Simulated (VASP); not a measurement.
Calculation: MS2 meta-GGA, VASP's PBE PAW potentials (set 64) (plane waves; VASP).

A VASP calculation is set up with these files.

**KPOINTS_OPT**
```
k-points along high-symmetry lines
6
Line-mode
Reciprocal
  0.000000   0.000000   0.000000 ! GAMMA
  0.000000   0.500000   0.000000 ! M

  0.000000   0.500000   0.000000 ! M
 -0.333333   0.666667   0.000000 ! K

 -0.333333   0.666667   0.000000 ! K
  0.000000   0.000000   0.000000 ! GAMMA

  0.000000   0.000000   0.000000 ! GAMMA
  0.000000   0.000000   0.500000 ! A

  0.000000   0.000000   0.500000 ! A
  0.000000   0.500000   0.500000 ! L

  0.000000   0.500000   0.500000 ! L
 -0.333333   0.666667   0.500000 ! H

 -0.333333   0.666667   0.500000 ! H
  0.000000   0.000000   0.500000 ! A

  0.000000   0.500000   0.500000 ! L
  0.000000   0.500000   0.000000 ! M

 -0.333333   0.666667   0.500000 ! H
 -0.333333   0.666667   0.000000 ! K
```

INCAR:
```
SYSTEM = C
PREC = Accurate
ENCUT = 520
EDIFF = 1E-7
NELM = 100
ALGO = Normal
LREAL = .FALSE.
LASPH = .TRUE.
ISMEAR = -5
METAGGA = MS2
LMIXTAU = .TRUE.
LWAVE = .FALSE.
LCHARG = .FALSE.
LORBIT = 11
NEDOS = 601
ISIF = 2
LEFG = .TRUE.
```

**POSCAR**
```
C
1
    1.2276005447    -2.1262660245     0.0000000000
    1.2276005447     2.1262660245     0.0000000000
    0.0000000000     0.0000000000     7.1178359855
C
4
Direct
  0.0000000000   0.0000000000   0.2500000000
  0.0000000000   0.0000000000   0.7500000000
  0.3333330000   0.6666670000   0.2500000000
  0.6666670000   0.3333330000   0.7500000000
```

**KPOINTS**
```
Automatic mesh
0
G
  11 11 4
0 0 0
```

POTCAR, in this order: C (PBE.64 set). Program: vasp_std.

What VASP printed:

File OSZICAR:
```
       N       E                     dE             d eps       ncg     rms          rms(c)
DAV:   1     0.252416361013E+02    0.25242E+02   -0.79701E+03  1160   0.116E+03
DAV:   2    -0.591758571271E+02   -0.84417E+02   -0.78565E+02  1596   0.231E+02
DAV:   3    -0.627764342224E+02   -0.36006E+01   -0.35790E+01  1436   0.472E+01
DAV:   4    -0.628174853981E+02   -0.41051E-01   -0.41002E-01  1400   0.571E+00
DAV:   5    -0.628183443217E+02   -0.85892E-03   -0.85812E-03  1424   0.793E-01    0.912E+00
DAV:   6    -0.464524794994E+02    0.16366E+02   -0.60723E+00  1280   0.243E+01    0.537E+00
DAV:   7    -0.425204018750E+02    0.39321E+01   -0.13396E+00  1252   0.155E+01    0.200E+00
DAV:   8    -0.456390543516E+02   -0.31187E+01   -0.22194E+00  1248   0.164E+01    0.108E+00
DAV:   9    -0.444245481743E+02    0.12145E+01   -0.10473E+00  1196   0.138E+01    0.403E-01
DAV:  10    -0.448767140248E+02   -0.45217E+00   -0.45662E-01  1204   0.880E+00    0.388E-01
DAV:  11    -0.444041140613E+02    0.47260E+00   -0.77247E-01  1152   0.106E+01    0.457E-01
DAV:  12    -0.441293398011E+02    0.27477E+00   -0.15681E-01  1212   0.474E+00    0.252E-01
DAV:  13    -0.441305084417E+02   -0.11686E-02   -0.18441E-03  1440   0.530E-01    0.287E-01
DAV:  14    -0.441307249740E+02   -0.21653E-03   -0.35999E-05  1400   0.698E-02    0.293E-01
DAV:  15    -0.441284915136E+02    0.22335E-02   -0.22971E-03  1288   0.441E-01    0.186E-01
DAV:  16    -0.441260671925E+02    0.24243E-02   -0.59167E-03  1304   0.637E-01    0.688E-02
DAV:  17    -0.441259065549E+02    0.16064E-03   -0.22217E-04  1400   0.159E-01    0.527E-02
DAV:  18    -0.441261133963E+02   -0.20684E-03   -0.59548E-05  1288   0.114E-01    0.362E-02
DAV:  19    -0.441266644576E+02   -0.55106E-03   -0.27634E-04  1272   0.207E-01    0.168E-02
DAV:  20    -0.441266711743E+02   -0.67167E-05   -0.59929E-06  1464   0.303E-02    0.168E-02
DAV:  21    -0.441266593172E+02    0.11857E-04   -0.66118E-05  1204   0.772E-02    0.176E-03
DAV:  22    -0.441266374616E+02    0.21856E-04   -0.63570E-06  1304   0.262E-02    0.249E-03
DAV:  23    -0.441266512064E+02   -0.13745E-04   -0.53798E-07  1368   0.904E-03    0.219E-03
DAV:  24    -0.441266392111E+02    0.11995E-04   -0.23939E-07  1128   0.567E-03    0.234E-04
DAV:  25    -0.441266447257E+02   -0.55146E-05   -0.30004E-08   824   0.232E-03    0.473E-04
DAV:  26    -0.441266443176E+02    0.40808E-06   -0.58601E-09   704   0.113E-03    0.249E-04
DAV:  27    -0.441266446115E+02   -0.29391E-06   -0.33683E-09   672   0.645E-04    0.496E-05
DAV:  28    -0.441266440112E+02    0.60037E-06   -0.57672E-10   652   0.312E-04    0.484E-05
DAV:  29    -0.441266441826E+02   -0.17142E-06   -0.40629E-11   660   0.734E-05    0.350E-05
DAV:  30    -0.441266439910E+02    0.19161E-06   -0.43085E-11   656   0.779E-05    0.176E-05
DAV:  31    -0.441266440289E+02   -0.37912E-07   -0.38551E-11   652   0.679E-05
   1 F= -.44126644E+02 E0= -.44126644E+02  d E =0.000000E+00
       N       E                     dE             ncg
       N       E                     dE             ncg
```

File OUTCAR:
```
------------------------ aborting loop because EDIFF is reached ----------------------------------------
  FORCE on cell =-STRESS in cart. coord.  units (eV):
  Direction    XX          YY          ZZ          XY          YZ          ZX
  --------------------------------------------------------------------------------------
  Total       -0.0127660     -0.0127660     -0.0167401      0.0000000      0.0000000      0.0000000
  in kB       -0.5504433     -0.5504431     -0.7218000      0.0000000      0.0000000      0.0000000
  external PRESSURE =      -0.6075621 kB  Pullay stress =       0.0000000 kB
  volume of cell :       37.16
      direct lattice vectors                 reciprocal lattice vectors
     1.227600545 -2.126266025  0.000000000     0.407298614 -0.235154018  0.000000000
     1.227600545  2.126266025  0.000000000     0.407298614  0.235154018  0.000000000
     0.000000000  0.000000000  7.117835986     0.000000000  0.000000000  0.140492139
 POSITION                                       TOTAL-FORCE (eV/Angst)
 -----------------------------------------------------------------------------------
      0.00000      0.00000      1.77946         0.000000      0.000000      0.000000
      0.00000      0.00000      5.33838        -0.000000     -0.000000      0.000000
      1.22760      0.70876      1.77946         0.000000     -0.000000     -0.000000
      1.22760     -0.70876      5.33838         0.000000      0.000000      0.000000
 -----------------------------------------------------------------------------------
    total drift:                               -0.000000     -0.000000      0.000000
  FREE ENERGIE OF THE ION-ELECTRON SYSTEM (eV)
  ---------------------------------------------------
  free  energy   TOTEN  =       -44.1266440289 eV

  energy  without entropy=      -44.1266440289  energy(sigma->0) =      -44.12664403

 total charge

# of ion       s       p       d       tot
------------------------------------------
    1        0.869   1.792   0.000   2.662
    2        0.869   1.792   0.000   2.662
    3        0.869   1.795   0.000   2.664
    4        0.869   1.795   0.000   2.664
--------------------------------------------------
tot          3.476   7.175   0.000  10.651

 Electric field gradients after diagonalization (V/A^2)
 (convention: |V_zz| > |V_xx| > |V_yy|)
----------------------------------------------------------------------
 ion       V_xx      V_yy      V_zz     asymmetry (V_yy - V_xx)/ V_zz
----------------------------------------------------------------------
   1     -16.897   -16.895    33.791       0.000
   2     -16.897   -16.895    33.791       0.000
   3     -16.266   -16.264    32.530       0.000
   4     -16.266   -16.264    32.530       0.000
```
(Selected blocks of OUTCAR.)

OUTCAR:
```
 val. band max:        3.8445803919   @ k =   0.3636   0.2727   0.0000

 cond. band min:       5.2173986863   @ k =   0.3636   0.2727   0.2500


 Fermi energy:         3.8802601979

 k-point     1 :       0.0000    0.0000    0.0000
  band No.  band energies     occupation
      1     -16.3997      2.00000
      2     -16.2248      2.00000
      3      -4.2466      2.00000
      4      -2.7601      2.00000
      5       0.6806      2.00000
      6       0.6806      2.00000
      7       0.6904      2.00000
      8       0.6904      2.00000
      9       7.8872      0.00000
     10      13.3832      0.00000
     11      13.6004      0.00000
     12      13.6007      0.00000

 k-point     2 :       0.0909    0.0000    0.0000
  band No.  band energies     occupation
      1     -16.1955      2.00000
      2     -16.0227      2.00000
      3      -3.9985      2.00000
      4      -2.5230      2.00000
      5      -0.0834      2.00000
      6      -0.0641      2.00000
      7       0.2969      2.00000
      8       0.3126      2.00000
      9       8.1384      0.00000
     10      13.5857      0.00000
     11      13.5907      0.00000
     12      13.6469      0.00000

 k-point     3 :       0.1818   -0.0000    0.0000
  band No.  band energies     occupation
      1     -15.5856      2.00000
      2     -15.4192      2.00000
      3      -3.2605      2.00000
      4      -1.9875      2.00000
      5      -1.9487      2.00000
      6      -1.8204      2.00000
      7      -0.5805      2.00000
      8      -0.5579      2.00000
      9       8.8921      0.00000
     10      13.3348      0.00000
     11      13.4685      0.00000
     12      13.9521      0.00000

 k-point     4 :       0.2727    0.0000    0.0000
  band No.  band energies     occupation
      1     -14.5794      2.00000
      2     -14.4235      2.00000
      3      -4.3901      2.00000
      4      -4.3288      2.00000
      5      -2.0565      2.00000
      6      -1.5156      2.00000
...
```

For a metal the tetrahedron method with Blöchl corrections gives inexact stress and forces.

The compound is C in the graphite structure. It was relaxed first, which changed the volume by +6 %. Graphite is a semimetal whose bands meet at K. The 11 × 11 × 4 mesh misses K, so the gap between the band edges printed above is an artefact of the mesh; with the path through K included, the gap is zero.
